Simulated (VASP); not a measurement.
# BaPPd (P4/nmm) in VASP: relaxation of cell and atoms with PBEsol

Aim: the relaxation of cell and atoms of BaPPd with PBEsol.

Program: VASP 6.6.1. These are calculated values, not measurements. Logs are shortened: lines on timing, memory, paths and dates and some standing lists are left out, and cuts for length are marked.

**1. The cell of the first run**

It takes space group P4/nmm (No. 129, tetragonal). Conventional cell: a = 4.517 Å, b = 4.517 Å, c = 7.504 Å, α = 90.00°, β = 90.00°, γ = 90.00°. Within 4.3 Å of Ba (site symmetry 4mm) lie 6 Pd at 3.23 to 4.28 Å and 4 P at 3.48 Å and 4 Ba at 3.89 Å. Within 3.7 Å of P (site symmetry -4m2) lie 4 Pd at 2.79 Å and 4 P at 3.19 Å and 4 Ba at 3.48 Å. Within 3.7 Å of Pd (site symmetry 4mm) lie 4 P at 2.79 Å and 5 Ba at 3.23 to 3.35 Å.

**2. Relaxation of cell and atoms, PBEsol**

Contents of INCAR:

```
SYSTEM = BaPPd
PREC = Accurate
ENCUT = 500
EDIFF = 1E-7
ISMEAR = -1
SIGMA = 0.03
LREAL = .FALSE.
LASPH = .TRUE.
NELM = 120
ALGO = Normal
ISIF = 3
LWAVE = .FALSE.
LCHARG = .FALSE.
GGA = PS
IBRION = 2
NSW = 100
EDIFFG = -0.01
GGA_COMPAT = .FALSE.
NELMIN = 4
```

Contents of KPOINTS:

```
regular mesh
0
G
  6 6 4
  0 0 0
```

Contents of POSCAR:

```
BaPPd
1.0
    4.5166070600      0.0000000000      0.0000000000
    0.0000000000      4.5166070600      0.0000000000
    0.0000000000      0.0000000000      7.5044446900
Ba P Pd
2 2 2
Direct
    0.5000000000      0.0000000000      0.3525147900
    0.0000000000      0.5000000000      0.6474852100
    0.5000000000      0.5000000000      0.0000000000
    0.0000000000      0.0000000000      0.0000000000
    0.5000000000      0.0000000000      0.7824933900
    0.0000000000      0.5000000000      0.2175066100
```

Potentials or basis: VASP PAW PBE potentials, release 64 (Ba_sv, P, Pd).

The run is started by

```
cat potpaw_PBE.64/Ba_sv/POTCAR potpaw_PBE.64/P/POTCAR potpaw_PBE.64/Pd/POTCAR > POTCAR
mpirun -np 1 vasp_std > vasp.out
```

OUTCAR:

```text
SYSTEM = BaPPd
   PREC = Accurate
   ENCUT = 500
   EDIFF = 1E-7
   ISMEAR = -1
   LREAL = .FALSE.
   LASPH = .TRUE.
   NELM = 120
   ISIF = 3
   GGA = PS
   IBRION = 2
   NSW = 100
   EDIFFG = -0.01
   NELMIN = 4

 ion  position               nearest neighbor table
   1  0.500  0.000  0.353-   5 3.23   6 3.35   6 3.35   6 3.35   6 3.35   3 3.48   4 3.48   4 3.48
                             3 3.48   2 3.89   2 3.89   2 3.89   2 3.89
   2  0.000  0.500  0.647-   6 3.23   5 3.35   5 3.35   5 3.35   5 3.35   3 3.48   3 3.48   4 3.48
                             4 3.48   1 3.89   1 3.89   1 3.89   1 3.89
   3  0.500  0.500  0.000-   5 2.79   6 2.79   5 2.79   6 2.79   1 3.48   1 3.48   2 3.48   2 3.48

   4  0.000  0.000  0.000-   5 2.79   6 2.79   6 2.79   5 2.79   2 3.48   1 3.48   1 3.48   2 3.48

   5  0.500  0.000  0.782-   3 2.79   4 2.79   3 2.79   4 2.79   1 3.23   2 3.35   2 3.35   2 3.35
                             2 3.35
   6  0.000  0.500  0.218-   3 2.79   4 2.79   4 2.79   3 2.79   2 3.23   1 3.35   1 3.35   1 3.35
                             1 3.35

  LATTYP: Found a simple tetragonal cell.
 ALAT       =     4.5166070600
 C/A-ratio  =     1.6615225966

  Lattice vectors:

 A1 = (   4.5166070600,   0.0000000000,   0.0000000000)
 A2 = (   0.0000000000,   4.5166070600,   0.0000000000)
 A3 = (   0.0000000000,   0.0000000000,   7.5044446900)

Analysis of symmetry for initial positions (statically):
=====================================================================
 Subroutine PRICEL returns:
 Original cell was already a primitive cell.

 Routine SETGRP: Setting up the symmetry group for a
 simple tetragonal supercell.

 Subroutine GETGRP returns: Found 16 space group operations
 (whereof  8 operations were pure point group operations)
 out of a pool of 16 trial point group operations.

The static configuration has the point symmetry D_2d.
 The point group associated with its full space group is D_4h.

Analysis of symmetry for dynamics (positions and initial velocities):
=====================================================================
 Subroutine PRICEL returns:
 Original cell was already a primitive cell.

 Routine SETGRP: Setting up the symmetry group for a
 simple tetragonal supercell.

 Subroutine GETGRP returns: Found 16 space group operations
 (whereof  8 operations were pure point group operations)
 out of a pool of 16 trial point group operations.

The dynamic configuration has the point symmetry D_2d.
[... 124 lines left out ...]
   EFERMI_NEDOS =   21; number of points for ismear=-14 and -15
   IALGO  =     38    algorithm
   IMIX   =      4    mixing-type and parameters
     AMIX     =   0.40;   BMIX     =  1.00
     AMIX_MAG =   1.60;   BMIX_MAG =  1.00
  volume/ion in A,a.u.               =      25.51       172.18
  Fermi-wavevector in a.u.,A,eV,Ry     =   1.127415  2.130505 17.293881  1.271064
  Thomas-Fermi vector in A             =   2.264101
   LORBIT       =      0    0 simple, 1 ext, 2 COOP (PROOUT), +10 PAW based schemes
   GGA     = PS    functional components
   LHFCALC =     F    Hartree Fock is set to
   AEXX    =    0.0000 exact exchange contribution
   IVDW    =     0    specifies the selected vdW correction
   LEPSILON=     F    determine dielectric tensor
   LRPA    =     F    only Hartree local field effects (RPA)
 conjugate gradient relaxation of ions
 non-spin polarized calculation
  energy-cutoff  :      500.00
  volume of cell :      153.09
 maximum number of plane-waves:      3916
 NGX is ok and might be reduce to    36
   NGX = 17   NGY = 17   NGZ = 27

--------------------------------------- Ionic step        1  -------------------------------------------

 number of electron      49.9999995 magnetization

 Free energy of the ion-electron system (eV)
  ---------------------------------------------------
  ext. energy  EPLUGINS =         0.00000000
  ---------------------------------------------------
  free energy    TOTEN  =       -29.24722758 eV

  energy without entropy =      -29.23230686  energy(sigma->0) =      -29.23976722

------------------------ aborting loop because EDIFF is reached ----------------------------------------

  FORCE on cell =-STRESS in cart. coord.  units (eV):
  Direction    XX          YY          ZZ          XY          YZ          ZX
  --------------------------------------------------------------------------------------
  -------------------------------------------------------------------------------------
  Total       -5.3343087     -5.3343087     -7.9646135      0.0000000      0.0000000      0.0000000
  in kB      -55.8271617    -55.8271617    -83.3550870      0.0000000      0.0000000      0.0000000
  external PRESSURE =     -65.0031368 kB  Pullay stress =       0.0000000 kB
[... 101 lines left out ...]
  FREE ENERGIE OF THE ION-ELECTRON SYSTEM (eV)
  ---------------------------------------------------
  free  energy   TOTEN  =       -30.1551679422 eV

  energy  without entropy=      -30.1433733347  energy(sigma->0) =      -30.14927064

[... ionic steps 4 to 18 ...]

--------------------------------------- Ionic step       19  -------------------------------------------

 number of electron      49.9999998 magnetization

------------------------ aborting loop because EDIFF is reached ----------------------------------------
[... 75 lines left out ...]
--------------------------------------- Ionic step       21  -------------------------------------------

 number of electron      49.9999998 magnetization

 Free energy of the ion-electron system (eV)
  ---------------------------------------------------
  ext. energy  EPLUGINS =         0.00000000
  ---------------------------------------------------
  free energy    TOTEN  =       -31.57982579 eV

  energy without entropy =      -31.56451504  energy(sigma->0) =      -31.57217041

 E-fermi :   5.6377     XC(G=0): -10.1698

 val. band max:        5.6374356575   @ k =   0.5000   0.0000   0.2500
 cond. band min:       5.6439708988   @ k =   0.3333   0.3333   0.2500
 fundamental gap:      0.0065352413
 Fermi energy:         5.6377220261

 k-point     1 :       0.0000    0.0000    0.0000
  band No.  band energies     occupation
      1     -22.4709      2.00000
      2     -22.3718      2.00000
      3      -8.4837      2.00000
      4      -7.7915      2.00000
      5      -7.7915      2.00000
      6      -7.6922      2.00000
[... 781 lines left out ...]
     29       6.9609      0.00000
     30       6.9609      0.00000

 [... further k-points ...]
[... 5 lines left out ...]
  --------------------------------------------------------------------------------------
  -------------------------------------------------------------------------------------
  Total       -0.0257103     -0.0257103      0.0386857      0.0000000      0.0000000      0.0000000
  in kB       -0.2813470     -0.2813470      0.4233358      0.0000000      0.0000000      0.0000000
  external PRESSURE =      -0.0464528 kB  Pullay stress =       0.0000000 kB
[... 21 lines left out ...]
  FREE ENERGIE OF THE ION-ELECTRON SYSTEM (eV)
  ---------------------------------------------------
  free  energy   TOTEN  =       -31.5798257878 eV

  energy  without entropy=      -31.5645150405  energy(sigma->0) =      -31.57217041

 reached required accuracy - stopping structural energy minimisation
```

OSZICAR:

```text
N       E                     dE             d eps       ncg     rms          rms(c)
DAV:   1     0.306801336386E+03    0.30680E+03   -0.22154E+04  1800   0.143E+03
DAV:   2    -0.930852603661E+01   -0.31611E+03   -0.30527E+03  2464   0.285E+02
DAV:   3    -0.294901571785E+02   -0.20182E+02   -0.19544E+02  2434   0.658E+01
DAV:   4    -0.300195144306E+02   -0.52936E+00   -0.52617E+00  2556   0.101E+01
[... 240 lines left out ...]
DAV:   5    -0.315798197691E+02    0.12870E-04   -0.29599E-04  2340   0.100E-01    0.412E-02
DAV:   6    -0.315798268965E+02   -0.71274E-05   -0.27154E-05  2330   0.316E-02    0.156E-02
DAV:   7    -0.315798263408E+02    0.55567E-06   -0.55345E-06  2382   0.134E-02    0.371E-03
DAV:   8    -0.315798257386E+02    0.60218E-06   -0.58816E-07  1836   0.431E-03    0.160E-03
DAV:   9    -0.315798257878E+02   -0.49153E-07   -0.58927E-08   924   0.126E-03
  21 F= -.31579826E+02 E0= -.31572170E+02  d E =-.295194E-03
```

Run time: 28 min. Hardware: 1 thread of Intel Xeon Platinum 8259CL at 2.50GHz (Skylake/Cascade Lake), shared host; peak memory 0.36 GiB.

What came out:

- Free energy: -31.5798 eV
- Relaxed volume: 24.40 Å³/atom
- Relaxed cell: a = 4.596 Å, b = 4.596 Å, c = 6.932 Å, α = 90.00°, β = 90.00°, γ = 90.00°
- Space group after relaxing (to 0.1 Å): P4/nmm (No. 129)
- Energy gained by relaxing: 388.8 meV/atom
- Ionic steps: 21
- Pressure after relaxing: 0.0 GPa
- Largest force after relaxing: 0.009 eV/Å
- Band gap on the k mesh: zero (bands 25 and 26 overlap by 1.46 eV)

Forces in eV/Å, atoms in the order of the input:
```
Ba   0.000  0.000  0.009
Ba   0.000  0.000 -0.009
P    0.000  0.000  0.000
P    0.000  0.000  0.000
Pd   0.000  0.000  0.000
Pd   0.000  0.000  0.000
```

Step by step:
| step | energy change (eV) | largest force (eV/Å) | pressure (GPa) | volume (Å³) |
| --- | --- | --- | --- | --- |
| 1 | 0.0000 | 1.9604 | -6.50 | 153.09 |
| 2 | -0.8998 | 1.9738 | 2.21 | 131.26 |
| 3 | -0.9079 | 1.9416 | 3.84 | 128.94 |
| 4 | -1.5295 | 1.6435 | 4.41 | 129.60 |
| 5 | -1.9232 | 1.2935 | 9.38 | 130.61 |
| 6 | -2.0090 | 0.7414 | 7.01 | 130.34 |
| 7 | -2.2533 | 0.3551 | -2.99 | 149.77 |
| 8 | -2.3076 | 0.3517 | -0.47 | 143.44 |
| 9 | -2.3200 | 0.1959 | -0.24 | 143.49 |
| 10 | -2.3256 | 0.0355 | 0.06 | 143.55 |
| 11 | -2.3278 | 0.0149 | -0.03 | 143.78 |
| 12 | -2.3287 | 0.0774 | -0.14 | 144.07 |
| 13 | -2.3292 | 0.0428 | 0.24 | 143.56 |
| 14 | -2.3292 | 0.0526 | 0.13 | 143.70 |
| 15 | -2.3301 | 0.0457 | 0.10 | 144.00 |
| 16 | -2.3316 | 0.0262 | 0.02 | 144.88 |
| 17 | -2.3314 | 0.0889 | -0.11 | 146.63 |
| 18 | -2.3320 | 0.0531 | -0.04 | 145.70 |
| 19 | -2.3321 | 0.0434 | 0.25 | 145.77 |
| 20 | -2.3323 | 0.0208 | 0.12 | 145.74 |
| 21 | -2.3326 | 0.0089 | 0.00 | 146.41 |

Final structure:
```
CELL_PARAMETERS angstrom
4.59589 0.00000 0.00000
0.00000 4.59589 0.00000
0.00000 0.00000 6.93166
ATOMIC_POSITIONS crystal
Ba 0.50000 0.00000 0.32457
Ba 0.00000 0.50000 0.67543
P 0.50000 0.50000 0.00000
P 0.00000 0.00000 0.00000
Pd 0.50000 0.00000 0.86714
Pd 0.00000 0.50000 0.13286
```

Caveat: the PAW data sets were made with another functional, which shifts forces and pressure a little; spin-orbit coupling is left out, which moves the levels of the heavy elements.
